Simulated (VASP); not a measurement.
Computed with exact exchange on PBE orbitals, VASP's PBE PAW potentials (set 64) (plane waves; VASP).

VASP ran on this input.

**KPOINTS**
```
Automatic mesh
0
Gamma
6 6 2
0 0 0
```

POSCAR:
```
C
13.420
  0.0916542474  -0.1587497765   0.0000000000
  0.0916542474   0.1587497765   0.0000000000
  0.0000000000   0.0000000000   0.5000000000
C
4
direct
  0.0000000000   0.0000000000   0.2500000000
  0.0000000000   0.0000000000   0.7500000000
  0.3333330000   0.6666670000   0.2500000000
  0.6666670000   0.3333330000   0.7500000000
```

**INCAR**
```
! general
SYSTEM  =C
PREC    =Normal
ENCUT   =500
LREAL   =F   ! projection in real space or not
LASPH   =T   ! aspherical one-centre terms
ISYM    =3

! electronic loop
EDIFF   =1E-8
NELM    =1   ! most electronic steps
ALGO    =Eigenval

! smearing
ISMEAR  =-1
SIGMA   =0.1   ! width (eV)

! functional
GGA     =PE   ! PBE
AGGAC   =0.0
ALDAC   =0.0
LHFCALC =T
AEXX    =1.0
PRECFOCK=Normal

! output
LWAVE   =F
LCHARG  =F
```

POTCAR, in this order: C_GW_new (PBE.64 set). Program: vasp_std. Read from the step before: WAVECAR.

The resulting files:

OUTCAR:
```
 ion  position               nearest neighbor table
   1  0.000  0.000  0.250-   3 1.42   3 1.42   3 1.42
   2  0.000  0.000  0.750-   4 1.42   4 1.42   4 1.42
   3  0.333  0.667  0.250-   1 1.42   1 1.42   1 1.42
   4  0.667  0.333  0.750-   2 1.42   2 1.42   2 1.42
  LATTYP: Found a hexagonal cell.
 ALAT       =     2.4599995728
 C/A-ratio  =     2.7276427501
 Subroutine PRICEL returns:
 Original cell was already a primitive cell.
 Subroutine GETGRP returns: Found 24 space group operations
The static configuration has the point symmetry D_3d.
 The point group associated with its full space group is D_6h.
The dynamic configuration has the point symmetry D_3d.
 Subroutine INISYM returns: Found 24 space group operations
 Subroutine IBZKPT returns following result:
 Found     14 irreducible k-points:

 Following reciprocal coordinates:
            Coordinates               Weight
  0.000000  0.000000  0.000000      1.000000
  0.166667  0.000000  0.000000      6.000000
  0.333333  0.000000  0.000000      6.000000
  0.500000  0.000000  0.000000      3.000000
  0.166667  0.166667  0.000000      6.000000
  0.333333  0.166667  0.000000     12.000000
  0.333333  0.333333  0.000000      2.000000
  0.000000  0.000000  0.500000      1.000000
  0.166667  0.000000  0.500000      6.000000
  0.333333  0.000000  0.500000      6.000000
  0.500000  0.000000  0.500000      3.000000
  0.166667  0.166667  0.500000      6.000000
  0.333333  0.166667  0.500000     12.000000
  0.333333  0.333333  0.500000      2.000000
 Subroutine IBZKPT_HF returns following result:
   k-points           NKPTS =     14   k-points in BZ     NKDIM =     72   number of bands    NBANDS=     12
   number of dos      NEDOS =    301   number of ions     NIONS =      4
   total plane-waves  NPLWV =   7840
   dimension x,y,z NGX =    14 NGY =   14 NGZ =   40
   dimension x,y,z NGXF=    28 NGYF=   28 NGZF=   80
   ions per type =               4
   PREC   = normal    normal or accurate (medium, high low for compatibility)
   ISTART =      1    job   : 0-new  1-cont  2-samecut
   ICHARG =      0    charge: 1-file 2-atom 10-const
   ISPIN  =      1    spin polarized calculation?
   LNONCOLLINEAR =      F non collinear calculations
   LSORBIT =      F    spin-orbit coupling
   INIWAV =      1    electr: 0-lowe 1-rand  2-diag
   ENCUT  =  500.0 eV  36.75 Ry    6.06 a.u.   4.49  4.49 12.23*2*pi/ulx,y,z
   NELM   =      1;   NELMIN=  2; NELMDL=  0     # of ELM steps
   EDIFF  = 0.1E-07   stopping-criterion for ELM
   LREAL  =      F    real-space projection
   NLSPLINE    = F    spline interpolate recip. space projectors
   LMAXMIX     =    2 max onsite mixed and CHGCAR
   VOSKOWN=      0    Vosko Wilk Nusair interpolation
   EDIFFG = 0.1E-06   stopping-criterion for IOM
   NSW    =      0    number of steps for IOM
   NBLOCK =      1;   KBLOCK =      1    inner block; outer block
   IBRION =     -1    ionic relax: 0-MD 1-quasi-New 2-CG
   NFREE  =      0    steps in history (QN), initial steepest desc. (CG)
   ISIF   =      0    stress and relaxation
   ISYM   =      3    0-nonsym 1-usesym 2-fastsym
   TEIN   =    0.0    initial temperature
   TEBEG  =    0.0;   TEEND  =   0.0 temperature during run
   SMASS  =  -3.00    Nose mass-parameter (am)
   PSTRESS=    0.0 pullay stress
   NELECT =      16.0000    total number of electrons
   EFERMI =   0.00;   METHOD = LEGACY
   ISMEAR =    -1;   SIGMA  =   0.10  broadening in eV -4-tet -1-fermi 0-gaus
   IALGO  =      3    algorithm
   LDIAG  =      T    sub-space diagonalisation (order eigenvalues)
   IMIX   =      1    mixing-type and parameters
     AMIX     =   0.40;   BMIX     =  1.00
     AMIX_MAG =   1.60;   BMIX_MAG =  1.00
     AMIN     =   0.10
...
```

### OSZICAR
```
       N       E                     dE             d eps       ncg     rms          rms(c)
EIG:   1    -0.608801762679E+02   -0.60880E+02    0.00000E+00     0   0.000E+00
   1 F= -.60880176E+02 E0= -.60868608E+02  d E =-.231371E-01
```

### OUTCAR
```
------------------------ aborting loop because EDIFF is reached ----------------------------------------
  volume of cell :       35.17
      direct lattice vectors                 reciprocal lattice vectors
     1.230000000 -2.130422000  0.000000000     0.406504065 -0.234695286  0.000000000
     1.230000000  2.130422000  0.000000000     0.406504065  0.234695286  0.000000000
     0.000000000  0.000000000  6.710000000     0.000000000  0.000000000  0.149031297
 POSITION                                       TOTAL-FORCE (eV/Angst)
 -----------------------------------------------------------------------------------
      0.00000      0.00000      1.67750         0.000000     -0.000000     -0.000000
      0.00000      0.00000      5.03250        -0.000000      0.000000      0.000000
      1.23000      0.71014      1.67750        -0.000000     -0.000000     -0.000000
      1.23000     -0.71014      5.03250        -0.000000      0.000000      0.000000
 -----------------------------------------------------------------------------------
    total drift:                                0.000000      0.000000     -0.000000
  FREE ENERGIE OF THE ION-ELECTRON SYSTEM (eV)
  ---------------------------------------------------
  free  energy   TOTEN  =       -60.8801762679 eV

  energy  without entropy=      -60.8570391365  energy(sigma->0) =      -60.86860770

  exchange ACFDT corr.  =        -0.15516336  see jH, gK, PRB 81, 115126
```
(Selected blocks of OUTCAR.)

The total energy here holds exact exchange on PBE orbitals and no correlation energy.

The compound is C in the graphite structure. The cell was not relaxed at this level. The k-mesh is coarse (spacing up to 0.49 per Å, 2π included), so the numbers may not be converged in it.
